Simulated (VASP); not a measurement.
Calculation: PBE GGA, VASP's PBE PAW potentials (set 64) (plane waves; VASP).

VASP ran on this input.

### POSCAR
```
Pt3Ti
1
    3.8542709963    -0.0000000000    -0.0000000000
    0.0000000000     3.8542709963    -0.0000000000
    0.0000000000     0.0000000000     3.8542709963
Ti Pt
1 3
Direct
  0.0000000000   0.0000000000   0.0000000000
  0.0000000000   0.5000000000   0.5000000000
  0.5000000000   0.0000000000   0.5000000000
  0.5000000000   0.5000000000   0.0000000000
```

**INCAR**
```
# general
SYSTEM =Pt3Ti
PREC   =Accurate
ENCUT  =500
LREAL  =F
LASPH  =T

# electronic loop
EDIFF  =1E-6
NELM   =100
ALGO   =Normal
LMAXMIX=6

# smearing
ISMEAR =1
SIGMA  =0.1

# functional
GGA    =PE

# ions
IBRION =2
NSW    =40
ISIF   =3
EDIFFG =-0.02
PSTRESS=200

# output
LWAVE  =F
LCHARG =F
```

### KPOINTS
```
Regular mesh
0
gamma
  8 8 8
```

POTCAR, in this order: Ti_sv Pt (PBE.64 set). Program: vasp_std.

Unless said otherwise, spin-orbit coupling is left out, though it shifts the bands of the heavy elements here.

### Question
What does the run give for the energy per atom (σ→0), pressure, band gap (on the k-mesh)?

### Answer

```json
{
 "energy per atom (σ→0)": "-7.326 eV/atom",
 "band gap (on the k-mesh)": "none (metal, semimetal or under 0.01 eV)",
 "pressure": "19.88 GPa"
}
```

**OSZICAR**
```
...
DAV:  10    -0.293041347701E+02    0.52089E-01   -0.31420E-01  2421   0.400E+00    0.437E-01
DAV:  11    -0.293058081977E+02   -0.16734E-02   -0.48252E-03  2267   0.610E-01    0.509E-01
DAV:  12    -0.293035728531E+02    0.22353E-02   -0.12877E-02  2432   0.740E-01    0.665E-02
DAV:  13    -0.293035709824E+02    0.18707E-05   -0.20937E-04  2090   0.106E-01    0.309E-02
DAV:  14    -0.293035814936E+02   -0.10511E-04   -0.13531E-04  2432   0.857E-02    0.457E-02
DAV:  15    -0.293035660573E+02    0.15436E-04   -0.62795E-05  2525   0.561E-02    0.892E-03
DAV:  16    -0.293035658482E+02    0.20918E-06   -0.33684E-06  2004   0.121E-02
   1 F= -.22156198E+02 E0= -.22156256E+02  d E =-.221562E+02
```

The compound is Pt3Ti in the L1_2 structure. It was relaxed first under an external pressure of 20 GPa. With PSTRESS set, F and E0 in the last line of OSZICAR include the pressure–volume term (they are enthalpies), while the energy per atom above leaves it out.
